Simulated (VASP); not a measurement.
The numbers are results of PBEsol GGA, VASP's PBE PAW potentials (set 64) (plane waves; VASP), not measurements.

Input for VASP

POSCAR:
```
PbI2
1
    4.7266230000     0.0000000000     0.0000000000
   -2.3633120000     4.0933760000     0.0000000000
    0.0000000000     0.0000000000     7.4362790000
Pb I
1 2
Direct
  0.0000000000   0.0000000000   0.0000000000
  0.6666670000   0.3333330000   0.7409500000
  0.3333330000   0.6666670000   0.2590500000
```

**KPOINTS**
```
K-points
0
Gamma
8 8 5
```

### INCAR
```
# general
SYSTEM  = PbI2
PREC    = Accurate
ENCUT   = 240   # plane-wave cut-off (eV)
LREAL   = F
LASPH   = T   # aspherical one-centre terms

# electronic loop
EDIFF   = 1E-6   # SCF stop (eV)
NELM    = 100   # most electronic steps
ALGO    = Normal   # blocked Davidson
LMAXMIX = 4

# smearing
ISMEAR  = -1
SIGMA   = 0.05   # width (eV)

# functional
GGA     = PS   # PBEsol

# ions
ISIF    = 2   # forces and stress, cell fixed

# output
LWAVE   = F
LCHARG  = F
```

POTCAR, in this order: Pb_d I (PBE.64 set). Program: vasp_std.

Output

OSZICAR:
```
       N       E                     dE             d eps       ncg     rms          rms(c)
DAV:   1     0.157643229391E+03    0.15764E+03   -0.81201E+03  1576   0.723E+02
DAV:   2     0.130440323688E+01   -0.15634E+03   -0.15313E+03  1926   0.252E+02
DAV:   3    -0.922021978872E+01   -0.10525E+02   -0.10482E+02  1622   0.688E+01
DAV:   4    -0.947688385121E+01   -0.25666E+00   -0.25655E+00  1986   0.149E+01
DAV:   5    -0.948017994173E+01   -0.32961E-02   -0.32957E-02  1734   0.113E+00    0.306E+00
DAV:   6    -0.922509349424E+01    0.25509E+00   -0.65599E-01  1714   0.483E+00    0.200E+00
DAV:   7    -0.921075145199E+01    0.14342E-01   -0.19640E-01  1552   0.211E+00    0.971E-01
DAV:   8    -0.921204027161E+01   -0.12888E-02   -0.25326E-02  1478   0.131E+00    0.208E-01
DAV:   9    -0.921176728052E+01    0.27299E-03   -0.51617E-03  1574   0.470E-01    0.883E-02
DAV:  10    -0.921184713105E+01   -0.79851E-04   -0.49149E-04  1526   0.159E-01    0.284E-02
DAV:  11    -0.921186513029E+01   -0.17999E-04   -0.48642E-05  1584   0.392E-02    0.149E-02
DAV:  12    -0.921186542020E+01   -0.28991E-06   -0.92839E-06  1696   0.168E-02
   1 F= -.92118654E+01 E0= -.92118654E+01  d E =-.103005E-09
```

### OUTCAR
```
------------------------ aborting loop because EDIFF is reached ----------------------------------------
  FORCE on cell =-STRESS in cart. coord.  units (eV):
  Direction    XX          YY          ZZ          XY          YZ          ZX
  --------------------------------------------------------------------------------------
  Total       -2.2645571     -2.2645575     -2.2320167      0.0000003     -0.0000000     -0.0000000
  in kB      -25.2177056    -25.2177106    -24.8553425      0.0000031     -0.0000000     -0.0000000
  external PRESSURE =     -25.0969196 kB  Pullay stress =       0.0000000 kB
  volume of cell :      143.88
      direct lattice vectors                 reciprocal lattice vectors
     4.726623000  0.000000000  0.000000000     0.211567540  0.122148590  0.000000000
    -2.363312000  4.093376000  0.000000000     0.000000000  0.244297128  0.000000000
     0.000000000  0.000000000  7.436279000     0.000000000  0.000000000  0.134475858
  FREE ENERGIE OF THE ION-ELECTRON SYSTEM (eV)
  ---------------------------------------------------
  free  energy   TOTEN  =        -9.2118654202 eV

  energy  without entropy=       -9.2118654201  energy(sigma->0) =       -9.21186542
```
(Selected blocks of OUTCAR.)

OUTCAR:
```
 val. band max:        1.1377498241   @ k =   0.1250  -0.0000   0.4000

 cond. band min:       3.4525330269   @ k =   0.0000   0.0000   0.4000


 Fermi energy:         2.2126981439

 k-point     1 :       0.0000    0.0000    0.0000
  band No.  band energies     occupation
      1     -14.7864      2.00000
      2     -14.7864      2.00000
      3     -14.7826      2.00000
      4     -14.7765      2.00000
      5     -14.7765      2.00000
      6     -10.3903      2.00000
      7      -9.8886      2.00000
      8      -5.5826      2.00000
      9       0.3108      2.00000
     10       0.4931      2.00000
     11       0.4931      2.00000
     12       0.6021      2.00000
     13       0.6021      2.00000
     14       0.6604      2.00000
     15       3.6667      0.00000
     16       4.4789      0.00000
     17       4.4789      0.00000
     18       7.2230      0.00000

 k-point     2 :       0.1250   -0.0000    0.0000
  band No.  band energies     occupation
      1     -14.7891      2.00000
      2     -14.7848      2.00000
      3     -14.7813      2.00000
      4     -14.7772      2.00000
      5     -14.7761      2.00000
      6     -10.3372      2.00000
      7      -9.8659      2.00000
      8      -5.6219      2.00000
      9      -0.2715      2.00000
     10       0.2066      2.00000
     11       0.2591      2.00000
     12       0.7061      2.00000
     13       0.7379      2.00000
     14       0.9658      2.00000
     15       3.9481      0.00000
     16       4.2931      0.00000
     17       4.5696      0.00000
     18       7.7749      0.00000

 k-point     3 :       0.2500   -0.0000    0.0000
  band No.  band energies     occupation
      1     -14.7970      2.00000
      2     -14.7828      2.00000
      3     -14.7807      2.00000
      4     -14.7768      2.00000
      5     -14.7741      2.00000
      6     -10.1959      2.00000
      7      -9.8162      2.00000
      8      -5.7372      2.00000
      9      -0.7983      2.00000
...
```

At this cut-off the stress carries a Pulay error, which pulls relaxed volumes low. Unless said otherwise, spin-orbit coupling is left out, though it shifts the bands of the heavy elements here.

The structure comes from a computed database's PbI2 entry; how it stands against other phases isn't given here. The cell was not relaxed at this level. The run is one of a series of settings (ENCUT = 240 against the base run), some of them coarse on purpose.
